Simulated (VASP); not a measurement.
VASP ran on this input.

### INCAR
```
SYSTEM = CdSe
PREC = Accurate
ENCUT = 400
EDIFF = 1E-6
NELM = 100
ALGO = Normal
LREAL = .FALSE.
LASPH = .TRUE.
ISMEAR = 0
SIGMA = 0.05
GGA = PE
LMAXMIX = 4
LWAVE = .FALSE.
LCHARG = .FALSE.
ISIF = 2
```

File KPOINTS:
```
Automatic mesh
0
Gamma
6 6 3
0 0 0
```

File POSCAR:
```
CdSe
1
    2.1500000000    -3.7239090000     0.0000000000
    2.1500000000     3.7239090000     0.0000000000
    0.0000000000     0.0000000000     7.0100000000
Cd Se
2 2
Cartesian
  0.6666670000   0.3333330000   0.5000000000
  0.3333330000   0.6666670000   0.0000000000
  0.6666670000   0.3333330000   0.8760000000
  0.3333330000   0.6666670000   0.3760000000
```

POTCAR, in this order: Cd Se (PBE.64 set). Program: vasp_std.

**Question.** What happens when VASP runs on this input?

**Answer.** There is a fault: fractional coordinates stand under the word Cartesian. VASP stops with an error: EDDAV: Call to ZHEGV failed. Returncode = 9 2 16 ----> I REFUSE TO CONTINUE WITH THIS SICK JOB ... BYE!!! <----

**standard output**
```
 POSCAR found type information on POSCAR CdSe
 POSCAR found :  2 types and       4 ions
 Reading from existing POTCAR
 Reading from existing POTCAR
 LDA part: xc-table for (Slater+PW92), standard interpolation

 -----------------------------------------------------------------------------
|                                                                             |
|           W    W    AA    RRRRR   N    N  II  N    N   GGGG   !!!           |
|           W    W   A  A   R    R  NN   N  II  NN   N  G    G  !!!           |
|           W    W  A    A  R    R  N N  N  II  N N  N  G       !!!           |
|           W WW W  AAAAAA  RRRRR   N  N N  II  N  N N  G  GGG   !            |
|           WW  WW  A    A  R   R   N   NN  II  N   NN  G    G                |
|           W    W  A    A  R    R  N    N  II  N    N   GGGG   !!!           |
|                                                                             |
|     The distance between some ions is very small. Please check the          |
|     nearest-neighbor list in the OUTCAR file.                               |
|     I HOPE YOU KNOW WHAT YOU ARE DOING!                                     |
|                                                                             |
 -----------------------------------------------------------------------------

 POSCAR, INCAR and KPOINTS ok, starting setup
 WAVECAR not read
 entering main loop
       N       E                     dE             d eps       ncg     rms          rms(c)

 -----------------------------------------------------------------------------
|                                                                             |
|     EEEEEEE  RRRRRR   RRRRRR   OOOOOOO  RRRRRR      ###     ###     ###     |
|     E        R     R  R     R  O     O  R     R     ###     ###     ###     |
|     E        R     R  R     R  O     O  R     R     ###     ###     ###     |
|     EEEEE    RRRRRR   RRRRRR   O     O  RRRRRR       #       #       #      |
|     E        R   R    R   R    O     O  R   R                               |
|     E        R    R   R    R   O     O  R    R      ###     ###     ###     |
|     EEEEEEE  R     R  R     R  OOOOOOO  R     R     ###     ###     ###     |
|                                                                             |
|     EDDAV: Call to ZHEGV failed. Returncode = 9 2 16                        |
|                                                                             |
|       ---->  I REFUSE TO CONTINUE WITH THIS SICK JOB ... BYE!!! <----       |
|                                                                             |
 -----------------------------------------------------------------------------
```

To mend it, correct POSCAR.
POSCAR:
```
CdSe
1
    2.1500000000    -3.7239090000     0.0000000000
    2.1500000000     3.7239090000     0.0000000000
    0.0000000000     0.0000000000     7.0100000000
Cd Se
2 2
Direct
  0.6666670000   0.3333330000   0.5000000000
  0.3333330000   0.6666670000   0.0000000000
  0.6666670000   0.3333330000   0.8760000000
  0.3333330000   0.6666670000   0.3760000000
```
The mended run (PBE GGA, plane waves, VASP's PBE PAW potentials (set 64)) converges, and its OSZICAR ends with
```
   1 F= -.10910658E+02 E0= -.10910658E+02  d E =-.162841E-12
```

The compound is CdSe in the wurtzite structure. The cell was not relaxed at this level, atoms are displaced from their ideal sites.
